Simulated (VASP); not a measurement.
A convergence study with VASP on Pb (fcc): one setting is varied, all else stays as given below, so the limit is that of these other settings. The cell's lengths are 1 % over those of the tabulated start, so it is off equilibrium.

```
CELL_PARAMETERS angstrom
      0.00000     2.49975     2.49975
      2.49975     0.00000     2.49975
      2.49975     2.49975     0.00000
ATOMIC_POSITIONS crystal
  Pb 0.00000 0.00000 0.00000
```

The numbers are results of PBE GGA, VASP's PBE PAW potentials (set 64) (plane waves; VASP 6.6.1), not measurements. The tightest run used: 1000 eV cut-off, 14×14×14 Γ-centred mesh, first-order Methfessel-Paxton smearing of 0.10 eV, potentials Pb_d.

The reference is ENCUT = 1000, which took about 2 core-minutes. Costs are core time on shared hosts, one run each; read them as rough ratios.

Question: Of the settings ENCUT = 150; ENCUT = 200; ENCUT = 250; ENCUT = 300; ENCUT = 350; ENCUT = 400; ENCUT = 450; ENCUT = 500; ENCUT = 550; ENCUT = 600; ENCUT = 650; ENCUT = 700; ENCUT = 750; ENCUT = 800; ENCUT = 850; ENCUT = 1000, which is the lowest that keeps the difference from the reference in the stress, largest component (GPa) within 0.2 from there on, and what does it cost?

Answer: ENCUT = 400; its cost over the reference is about 1/3.
```json
[
 {"setting": "ENCUT = 150", "difference in the stress, largest component (GPa)": "313.82", "cost over the reference": "about 1/10"},
 {"setting": "ENCUT = 200", "difference in the stress, largest component (GPa)": "22.83", "cost over the reference": "about 1/9"},
 {"setting": "ENCUT = 250", "difference in the stress, largest component (GPa)": "0.16", "cost over the reference": "about 1/9"},
 {"setting": "ENCUT = 300", "difference in the stress, largest component (GPa)": "0.67", "cost over the reference": "about 1/5"},
 {"setting": "ENCUT = 350", "difference in the stress, largest component (GPa)": "0.55", "cost over the reference": "about 1/4"},
 {"setting": "ENCUT = 400", "difference in the stress, largest component (GPa)": "0.08", "cost over the reference": "about 1/3"},
 {"setting": "ENCUT = 450", "difference in the stress, largest component (GPa)": "0.00", "cost over the reference": "about 1/3"},
 {"setting": "ENCUT = 500", "difference in the stress, largest component (GPa)": "0.06", "cost over the reference": "about 1/2"},
 {"setting": "ENCUT = 550", "difference in the stress, largest component (GPa)": "0.06", "cost over the reference": "about 1/2"},
 {"setting": "ENCUT = 600", "difference in the stress, largest component (GPa)": "0.01", "cost over the reference": "about 1/2"},
 {"setting": "ENCUT = 650", "difference in the stress, largest component (GPa)": "0.01", "cost over the reference": "within a factor of 2"},
 {"setting": "ENCUT = 700", "difference in the stress, largest component (GPa)": "0.00", "cost over the reference": "within a factor of 2"},
 {"setting": "ENCUT = 750", "difference in the stress, largest component (GPa)": "0.01", "cost over the reference": "within a factor of 2"},
 {"setting": "ENCUT = 800", "difference in the stress, largest component (GPa)": "0.00", "cost over the reference": "within a factor of 2"},
 {"setting": "ENCUT = 850", "difference in the stress, largest component (GPa)": "0.00", "cost over the reference": "within a factor of 2"},
 {"setting": "ENCUT = 1000", "difference in the stress, largest component (GPa)": "0.00", "cost over the reference": "reference"}
]
```

Left out are rungs that failed or repeat a setting and relaxations that didn't move; long series are thinned to 24 rows.

The compound is Pb in the fcc structure. The cell was not relaxed at this level.
